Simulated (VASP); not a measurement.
Method: PBEsol GGA, VASP's PBE PAW potentials (set 64) (plane waves; VASP 6.6.1). For the first row: Numerical set-up: 400 eV cut-off, 9×9×9 Γ-centred mesh, tetrahedra with Blöchl corrections, potentials Ge_d Se.

```json
[
 {"system": "GeSe (space group Fm-3m)", "energy (eV/atom)": "-4.6339"},
 {"system": "Ge (diamond)", "energy (eV/atom)": "-4.9367"},
 {"system": "Se (trig)", "energy (eV/atom)": "-3.8532"}
]
```

The GeSe here is the cubic rocksalt structure held by symmetry: it has imaginary phonon modes at Γ, and it isn't the layered orthorhombic ground state. The references are the elements' solids at the same level; no temperature or zero-point terms are added.    Without a dispersion term in the relaxation, distances and binding between the weakly bound layers, chains or molecules are unreliable, and so is what depends on them.

Task: What is the formation energy per atom of rocksalt GeSe?

Result: The references average (1×(-4.9367) + 1×(-3.8532))/2 = -4.3949 eV, so the formation energy is -4.6339 − (-4.3949) = -0.239 eV/atom.
